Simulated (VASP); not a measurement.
# From one sheet to two: 2H-WSe2 monolayer, part 4 of 6

What are the lattice, gap and band positions of 2H-WSe2 monolayer, and what does a second sheet change?

VASP 6.6.1, plane waves and PAW; the level of theory is named at each step.

So far. Step 6 (The slab in a field, field 0.1): Energy at zero smearing: -16.30042 eV. Step 7 (With spin-orbit coupling): On this path the gap is indirect, 1.28 eV, with the valence top at K and the conduction bottom between K and Γ. The least direct gap is 1.34 eV.

## 8. A rigid stacking

This step: optB86b-vdW, no spin polarisation; plane waves and PAW (W, Se) (VASP 6.6.1).

System of this step: bilayer of 2H-WSe2 monolayer. The cell holds 6 atoms: 2 W and 4 Se. Cell: a = 3.293 Å, b = 3.293 Å, c = 26.844 Å, α = 90.0°, β = 90.0°, γ = 120.0°. upper sheet same orientation, shifted by (0.00, 0.00). Vacuum lies along c.

Two rigid sheets are set at a typed distance in several high-symmetry stackings, to find where to start. The upper sheet is shifted or turned in the plane and never flipped over.

File INCAR:

```
SYSTEM = WSe2
PREC = Normal
ENCUT = 350
EDIFF = 1E-05
NELM = 120
ISMEAR = 0
SIGMA = 0.03
LREAL = .FALSE.
ALGO = Fast
GGA = MK
AGGAC = 0
LUSE_VDW = .TRUE.
PARAM1 = 0.1234
PARAM2 = 1
LASPH = .TRUE.
NBANDS = 24
LORBIT = 11
LWAVE = .FALSE.
LCHARG = .FALSE.
KPAR = 4
IDIPOL = 3
LDIPOL = .TRUE.
DIPOL = 0.5 0.5 0.5
```

File POSCAR:

```
WSe2
1.0
    3.2926296215      0.0000000000      0.0000000000
   -1.6463148108      2.8515008975      0.0000000000
    0.0000000000      0.0000000000     26.8443729584
W Se
2 4
Direct
    0.3333333300      0.6666666700      0.3794498500
    0.3333333300      0.6666666700      0.6205501500
    0.6666666700      0.3333333300      0.3166399200
    0.6666666700      0.3333333300      0.4422597800
    0.6666666700      0.3333333300      0.5577402200
    0.6666666700      0.3333333300      0.6833600800
```

File KPOINTS:

```
Automatic mesh
0
Gamma
12 12 1
0 0 0
```

The projector-augmented-wave data sets are W and Se (PBE family, release 64).

Started as:

```console
$ mpirun -np 4 vasp_std
```

Output:

```text
[banner, memory and clock lines left out]
running    4 mpi-ranks, on    1 nodes
 distrk:  each k-point on    1 cores,    4 groups
 distr:  one band on    1 cores,    1 groups

 POSCAR found type information on POSCAR W Se
 POSCAR found :  2 types and       6 ions
 [... a notice as in an earlier step ...]

 [... a notice as in an earlier step ...]

 LDA part: xc-table for (Slater+PW92), standard interpolation
 POSCAR, INCAR and KPOINTS ok, starting setup
 FFT: planning ... GRIDC
 FFT: planning ... GRID_SOFT
 FFT: planning ... GRID
 WAVECAR not read
 entering main loop
       N       E                     dE             d eps       ncg     rms          rms(c)
DAV:   1     0.222507259779E+03    0.22251E+03   -0.11188E+04   912   0.873E+02
DAV:   2    -0.119112362954E+02   -0.23442E+03   -0.22807E+03  1392   0.204E+02
DAV:   3    -0.341224312986E+02   -0.22211E+02   -0.22065E+02  1200   0.712E+01
DAV:   4    -0.346336375301E+02   -0.51121E+00   -0.50895E+00  1328   0.123E+01
DAV:   5    -0.346456781055E+02   -0.12041E-01   -0.12036E-01  1224   0.171E+00    0.313E+01
RMM:   6    -0.329218766978E+02    0.17238E+01   -0.73630E+00  1004   0.108E+01    0.112E+01
RMM:   7    -0.325786809310E+02    0.34320E+00   -0.15316E+00   954   0.633E+00    0.723E+00
RMM:   8    -0.325796310310E+02   -0.95010E-03   -0.71412E-01  1031   0.400E+00    0.176E+00
RMM:   9    -0.325777860958E+02    0.18449E-02   -0.16323E-01  1128   0.224E+00    0.114E+00
RMM:  10    -0.325747594580E+02    0.30266E-02   -0.30099E-02  1156   0.730E-01    0.124E+00
RMM:  11    -0.325742804839E+02    0.47897E-03   -0.94918E-03  1193   0.386E-01    0.531E-01
RMM:  12    -0.325739688353E+02    0.31165E-03   -0.21324E-03  1298   0.176E-01    0.293E-01
RMM:  13    -0.325735154503E+02    0.45339E-03   -0.51424E-04  1201   0.964E-02    0.173E-01
RMM:  14    -0.325733195281E+02    0.19592E-03   -0.23176E-04  1204   0.584E-02    0.503E-02
RMM:  15    -0.325732640626E+02    0.55466E-04   -0.41619E-05   867   0.339E-02    0.336E-02
RMM:  16    -0.325732773714E+02   -0.13309E-04   -0.20022E-05   795   0.211E-02    0.250E-02
RMM:  17    -0.325733172338E+02   -0.39862E-04   -0.38928E-05   828   0.221E-02    0.254E-02
RMM:  18    -0.325733348873E+02   -0.17653E-04   -0.78075E-06   697   0.106E-02    0.127E-02
RMM:  19    -0.325733362072E+02   -0.13199E-05   -0.78010E-06   635   0.818E-03
   1 F= -.32573336E+02 E0= -.32573336E+02  d E =-.581443E-11
```

Wall time 74 s (4 MPI ranks of AMD EPYC 7R43, shared host); peak memory 1.5 GiB; 4.8 min of CPU time.

Parts of OUTCAR (step 8):

```text
   k-points           NKPTS =     19   k-points in BZ     NKDIM =     19   number of bands    NBANDS=     24

   ENCUT  =  350.0 eV  25.72 Ry    5.07 a.u.   5.02  5.02 40.95*2*pi/ulx,y,z

   NELECT =      36.0000    total number of electrons

 E-fermi :   0.0452

 k-point     1 :       0.0000    0.0000    0.0000
  band No.  band energies     occupation
    ...
     14      -1.5351      2.00000
     15      -1.4911      2.00000
     16      -1.4911      2.00000
     17      -0.9717      2.00000
     18      -0.0779      2.00000
     19       2.4784      0.00000
     20       2.4824      0.00000
     21       2.6756      0.00000
     22       2.6903      0.00000
     23       2.7331      0.00000
    ...

Total vdW correction in eV:      5.7343225

  Total        0.2247598      0.2247598      2.8419962     -0.0000000     -0.0000000      0.0000000
  in kB        1.4287611      1.4287611     18.0661003     -0.0000000     -0.0000000      0.0000000
  external PRESSURE =       6.9745408 kB  Pullay stress =       0.0000000 kB

 POSITION                                       TOTAL-FORCE (eV/Angst)
 -----------------------------------------------------------------------------------
     -0.00000      1.90100     10.18609        -0.000000      0.000000     -0.146163
     -0.00000      1.90100     16.65828        -0.000000      0.000000      0.146163
      1.64631      0.95050      8.50000        -0.000000     -0.000000     -0.013455
      1.64631      0.95050     11.87219         0.000000      0.000000     -0.609077
      1.64631      0.95050     14.97219         0.000000     -0.000000      0.609077
      1.64631      0.95050     18.34437        -0.000000      0.000000      0.013455
 -----------------------------------------------------------------------------------
    total drift:                               -0.000029      0.000017      0.000000

  FREE ENERGIE OF THE ION-ELECTRON SYSTEM (eV)
  ---------------------------------------------------
  free  energy   TOTEN  =       -32.5733362072 eV

  energy  without entropy=      -32.5733362072  energy(sigma->0) =      -32.57333621

Total vdW correction in eV:      5.7343297

 vacuum level on the upper side and lower side of the slab         4.141         4.141

[... 2 parts as in an earlier step ...]

[... 14 further parts left out ...]
```

Numbers from this step:

```
electronic cycles              : 19
electrons                      : 36
free energy (TOTEN)            : -32.57 eV
Fermi energy                   : 0.0452 eV
gap on the k-mesh              : 1.096 eV
least direct gap on the k-mesh : 1.581 eV
```

Force by atom:

```tsv
atom	x (eV/Å)	y (eV/Å)	z (eV/Å)	size
W1	0.000	0.000	-0.146	0.146
W2	0.000	0.000	0.146	0.146
Se3	0.000	0.000	-0.013	0.013
Se4	0.000	0.000	-0.609	0.609
Se5	0.000	0.000	0.609	0.609
Se6	0.000	0.000	0.013	0.013
```

Energy at zero smearing: -32.57334 eV.

## 9. A rigid stacking

INCAR is that of step 8.

File POSCAR:

```
WSe2
1.0
    3.2926296215      0.0000000000      0.0000000000
   -1.6463148108      2.8515008975      0.0000000000
    0.0000000000      0.0000000000     26.8443729584
W Se
2 4
Direct
    0.3333333300      0.6666666700      0.3794498500
    0.6666666700      0.3333333300      0.6205501500
    0.6666666700      0.3333333300      0.3166399200
    0.6666666700      0.3333333300      0.4422597800
    0.0000000000      1.0000000000      0.5577402200
    0.0000000000      1.0000000000      0.6833600800
```

KPOINTS is that of step 8.

Started as:

```console
$ mpirun -np 4 vasp_std
```

Output:

```text
[... set-up lines as in an earlier step ...]
 entering main loop
       N       E                     dE             d eps       ncg     rms          rms(c)
DAV:   1     0.220453388158E+03    0.22045E+03   -0.11189E+04   912   0.873E+02
DAV:   2    -0.115323072439E+02   -0.23199E+03   -0.22342E+03  1328   0.204E+02
DAV:   3    -0.342938306727E+02   -0.22762E+02   -0.22457E+02  1200   0.712E+01
DAV:   4    -0.348678660506E+02   -0.57404E+00   -0.57056E+00  1288   0.127E+01
[...]
RMM:  18    -0.328273244249E+02   -0.15907E-04   -0.41996E-06   628   0.823E-03    0.169E-02
RMM:  19    -0.328273348876E+02   -0.10463E-04   -0.41403E-06   615   0.746E-03    0.813E-03
RMM:  20    -0.328273310357E+02    0.38519E-05   -0.56059E-06   625   0.734E-03
   1 F= -.32827331E+02 E0= -.32827331E+02  d E =-.151139E-18
```

It took 76 s on 4 MPI ranks; peak memory 1.5 GiB; 4.9 min of CPU time.

From OUTCAR (step 9):

```text
  Total        0.2387980      0.2387980      0.1110437     -0.0000000     -0.0000000      0.0000000
  in kB        1.5179997      1.5179997      0.7058865     -0.0000000     -0.0000000      0.0000000
  external PRESSURE =       1.2472953 kB  Pullay stress =       0.0000000 kB

 POSITION                                       TOTAL-FORCE (eV/Angst)
 -----------------------------------------------------------------------------------
     -0.00000      1.90100     10.18609        -0.000000     -0.000000     -0.013266
      1.64631      0.95050     16.65828         0.000000     -0.000000      0.048518
      1.64631      0.95050      8.50000         0.000000     -0.000000     -0.003959
      1.64631      0.95050     11.87219        -0.000000      0.000000     -0.026554
      0.00000      0.00000     14.97219        -0.000000      0.000000      0.002457
      0.00000      0.00000     18.34437         0.000000     -0.000000     -0.007195
 -----------------------------------------------------------------------------------
    total drift:                               -0.000008      0.000005     -0.000073

  FREE ENERGIE OF THE ION-ELECTRON SYSTEM (eV)
  ---------------------------------------------------
  free  energy   TOTEN  =       -32.8273310357 eV

  energy  without entropy=      -32.8273310357  energy(sigma->0) =      -32.82733104

[... 2 parts as in an earlier step ...]

[... 1 further part left out ...]
[key lines of the parts left out:]
E-fermi :  -0.0517
```

Energy at zero smearing: -32.82733 eV.

## 10. A rigid stacking

INCAR is that of step 9.

Changes to POSCAR since step 9:

```diff
@@ -12,3 +12,3 @@
     0.6666666700      0.3333333300      0.4422597800
-    0.0000000000      1.0000000000      0.5577402200
-    0.0000000000      1.0000000000      0.6833600800
+    0.3333333300      0.6666666700      0.5577402200
+    0.3333333300      0.6666666700      0.6833600800
```

KPOINTS is that of step 9.

Started as:

```console
$ mpirun -np 4 vasp_std
```

Output:

```text
[... set-up lines as in an earlier step ...]
 entering main loop
       N       E                     dE             d eps       ncg     rms          rms(c)
DAV:   1     0.219743717444E+03    0.21974E+03   -0.11204E+04   912   0.873E+02
DAV:   2    -0.123468924559E+02   -0.23209E+03   -0.22548E+03  1376   0.205E+02
DAV:   3    -0.343602758922E+02   -0.22013E+02   -0.21865E+02  1192   0.706E+01
DAV:   4    -0.348775995715E+02   -0.51732E+00   -0.51501E+00  1280   0.123E+01
[...]
RMM:  18    -0.328334902111E+02   -0.10305E-04   -0.44948E-06   619   0.869E-03    0.152E-02
RMM:  19    -0.328335034674E+02   -0.13256E-04   -0.11118E-05   702   0.995E-03    0.254E-03
RMM:  20    -0.328335045913E+02   -0.11238E-05   -0.16821E-06   478   0.568E-03
   1 F= -.32833505E+02 E0= -.32833505E+02  d E =-.517547E-11
```

It took 74 s on 4 MPI ranks; peak memory 1.5 GiB.

Parts of OUTCAR (step 10):

```text
  Total        0.1522903      0.1522903      0.1513583     -0.0000000      0.0000000      0.0000000
  in kB        0.9680841      0.9680841      0.9621599     -0.0000000      0.0000000      0.0000000
  external PRESSURE =       0.9661093 kB  Pullay stress =       0.0000000 kB

 POSITION                                       TOTAL-FORCE (eV/Angst)
 -----------------------------------------------------------------------------------
     -0.00000      1.90100     10.18609         0.000000      0.000000     -0.048455
      1.64631      0.95050     16.65828        -0.000000     -0.000000      0.048455
      1.64631      0.95050      8.50000        -0.000000     -0.000000      0.003661
      1.64631      0.95050     11.87219         0.000000      0.000000      0.001424
     -0.00000      1.90100     14.97219        -0.000000     -0.000000     -0.001424
     -0.00000      1.90100     18.34437         0.000000      0.000000     -0.003661
 -----------------------------------------------------------------------------------
    total drift:                               -0.000000     -0.000000      0.000000

  FREE ENERGIE OF THE ION-ELECTRON SYSTEM (eV)
  ---------------------------------------------------
  free  energy   TOTEN  =       -32.8335045913 eV

  energy  without entropy=      -32.8335045913  energy(sigma->0) =      -32.83350459

[... 2 parts as in an earlier step ...]

[... 1 further part left out ...]
[key lines of the parts left out:]
E-fermi :  -0.1141
```

Energy at zero smearing: -32.83350 eV.

## 11. A rigid stacking

INCAR is that of step 10.

File POSCAR:

```
WSe2
1.0
    3.2926296215      0.0000000000      0.0000000000
   -1.6463148108      2.8515008975      0.0000000000
    0.0000000000      0.0000000000     26.8443729584
W Se
2 4
Direct
    0.3333333300      0.6666666700      0.3794498500
    0.0000000000      1.0000000000      0.6205501500
    0.6666666700      0.3333333300      0.3166399200
    0.6666666700      0.3333333300      0.4422597800
    0.6666666700      0.3333333300      0.5577402200
    0.6666666700      0.3333333300      0.6833600800
```

KPOINTS is that of step 10.

Started as:

```console
$ mpirun -np 4 vasp_std
```

Output:

```text
[... set-up lines as in an earlier step ...]
 entering main loop
       N       E                     dE             d eps       ncg     rms          rms(c)
DAV:   1     0.222383648401E+03    0.22238E+03   -0.11181E+04   912   0.873E+02
DAV:   2    -0.112247697929E+02   -0.23361E+03   -0.22567E+03  1360   0.204E+02
DAV:   3    -0.341006951343E+02   -0.22876E+02   -0.22714E+02  1208   0.722E+01
DAV:   4    -0.346524415093E+02   -0.55175E+00   -0.54877E+00  1312   0.127E+01
[...]
RMM:  16    -0.325974229011E+02   -0.10305E-04   -0.15452E-05   772   0.185E-02    0.277E-02
RMM:  17    -0.325974841171E+02   -0.61216E-04   -0.37430E-05   819   0.212E-02    0.250E-02
RMM:  18    -0.325974937661E+02   -0.96491E-05   -0.31372E-06   607   0.777E-03
   1 F= -.32597494E+02 E0= -.32597494E+02  d E =-.944386E-11
```

Elapsed: 62 s, on 4 MPI ranks; peak memory 1.5 GiB; 4 min of CPU time.

OUTCAR, selected parts (step 11):

```text
  Total        0.2026028      0.2026028      2.5927604     -0.0000000      0.0000000     -0.0000000
  in kB        1.2879128      1.2879128     16.4817492     -0.0000000      0.0000000     -0.0000000
  external PRESSURE =       6.3525250 kB  Pullay stress =       0.0000000 kB

 POSITION                                       TOTAL-FORCE (eV/Angst)
 -----------------------------------------------------------------------------------
     -0.00000      1.90100     10.18609        -0.000000      0.000000     -0.148011
      0.00000      0.00000     16.65828         0.000000      0.000000      0.148011
      1.64631      0.95050      8.50000         0.000000      0.000000     -0.005106
      1.64631      0.95050     11.87219         0.000000     -0.000000     -0.550615
      1.64631      0.95050     14.97219        -0.000000      0.000000      0.550615
      1.64631      0.95050     18.34437        -0.000000      0.000000      0.005106
 -----------------------------------------------------------------------------------
    total drift:                               -0.000021      0.000013      0.000107

  FREE ENERGIE OF THE ION-ELECTRON SYSTEM (eV)
  ---------------------------------------------------
  free  energy   TOTEN  =       -32.5974937661 eV

  energy  without entropy=      -32.5974937661  energy(sigma->0) =      -32.59749377

[... 2 parts as in an earlier step ...]

[... 1 further part left out ...]
[key lines of the parts left out:]
E-fermi :   0.0413
```

Energy at zero smearing: -32.59749 eV.

## 12. A rigid stacking

INCAR is that of step 11.

File POSCAR:

```
WSe2
1.0
    3.2926296215      0.0000000000      0.0000000000
   -1.6463148108      2.8515008975      0.0000000000
    0.0000000000      0.0000000000     26.8443729584
W Se
2 4
Direct
    0.3333333300      0.6666666700      0.3794498500
    0.3333333300      0.6666666700      0.6205501500
    0.6666666700      0.3333333300      0.3166399200
    0.6666666700      0.3333333300      0.4422597800
    1.0000000000      0.0000000000      0.5577402200
    1.0000000000      0.0000000000      0.6833600800
```

KPOINTS is that of step 11.

Started as:

```console
$ mpirun -np 4 vasp_std
```

Output:

```text
[... set-up lines as in an earlier step ...]
 entering main loop
       N       E                     dE             d eps       ncg     rms          rms(c)
DAV:   1     0.222283482267E+03    0.22228E+03   -0.11185E+04   912   0.873E+02
DAV:   2    -0.118988896527E+02   -0.23418E+03   -0.22711E+03  1368   0.204E+02
DAV:   3    -0.342965967525E+02   -0.22398E+02   -0.22234E+02  1200   0.713E+01
DAV:   4    -0.348408019901E+02   -0.54421E+00   -0.54027E+00  1296   0.124E+01
[...]
RMM:  17    -0.328013245843E+02   -0.77267E-04   -0.34129E-05   811   0.190E-02    0.247E-02
RMM:  18    -0.328013373220E+02   -0.12738E-04   -0.42385E-06   638   0.818E-03    0.135E-02
RMM:  19    -0.328013350461E+02    0.22759E-05   -0.66163E-06   636   0.772E-03
   1 F= -.32801335E+02 E0= -.32801335E+02  d E =-.362943E-12
```

Run time: 75 s. Hardware: 4 MPI ranks; peak memory 1.5 GiB.

OUTCAR, selected parts (step 12):

```text
  Total        0.3492807      0.3492807      0.2484921     -0.0000000      0.0000000      0.0000000
  in kB        2.2203200      2.2203200      1.5796234     -0.0000000      0.0000000      0.0000000
  external PRESSURE =       2.0067544 kB  Pullay stress =       0.0000000 kB

 POSITION                                       TOTAL-FORCE (eV/Angst)
 -----------------------------------------------------------------------------------
     -0.00000      1.90100     10.18609         0.000000     -0.000000     -0.010017
     -0.00000      1.90100     16.65828        -0.000000      0.000000      0.010017
      1.64631      0.95050      8.50000         0.000000     -0.000000     -0.008122
      1.64631      0.95050     11.87219        -0.000000     -0.000000     -0.071409
      0.00000      0.00000     14.97219         0.000000     -0.000000      0.071409
      0.00000      0.00000     18.34437        -0.000000      0.000000      0.008122
 -----------------------------------------------------------------------------------
    total drift:                               -0.000012      0.000006     -0.000397

  FREE ENERGIE OF THE ION-ELECTRON SYSTEM (eV)
  ---------------------------------------------------
  free  energy   TOTEN  =       -32.8013350461 eV

  energy  without entropy=      -32.8013350461  energy(sigma->0) =      -32.80133505

[... 2 parts as in an earlier step ...]

[... 1 further part left out ...]
[key lines of the parts left out:]
E-fermi :  -0.0864
```

Energy at zero smearing: -32.80134 eV.

(Part 4 of 6 ends here.)

[Lines on the potential files, build, host, timing and source positions are cut from VASP's logs without a mark.]

[Logs are printed without paths, hosts, clocks, repeated set-up lines and the standing remarks that a program may print on its own settings, such as how far it seeks lower states.]

[Hosts, paths, dates, database ids (printed as entryN), source tags and the programs' standing remarks are cut or masked in the printed files.]

[Runs that stopped without an error message from VASP are left out.]

[In band tables of VASP the shares of atoms and orbitals are scaled to a sum of 1 inside the atoms' spheres.]
